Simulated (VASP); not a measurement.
Data:

```
CELL_PARAMETERS angstrom
      4.09356     0.00000     0.00000
     -2.04678     3.54513     0.00000
      0.00000     0.00000     6.75412
ATOMIC_POSITIONS crystal
  Mg 0.00000 0.00000 0.00000
  Al 0.66667 0.33333 0.36759
  Al 0.33333 0.66667 0.63241
  Ge 0.66667 0.33333 0.75695
  Ge 0.33333 0.66667 0.24305
```

These are PBE GGA, VASP's PBE PAW potentials (set 64) (plane waves; VASP) values and carry that method's errors. Settings: 400 eV cut-off, 8×8×4 Γ-centred mesh, first-order Methfessel-Paxton smearing of 0.10 eV, potentials Mg Al Ge_d.

Problem. Predict the energy per atom (σ→0), pressure, largest force.

Solution. 
- energy per atom (σ→0) = -3.688 eV/atom
- pressure = 1.81 GPa
- largest force = 0.296 eV/Å

The structure comes from a computed database's Al2MgGe2 entry (P-3m1); how it stands against other phases isn't given here. The cell was not relaxed at this level.
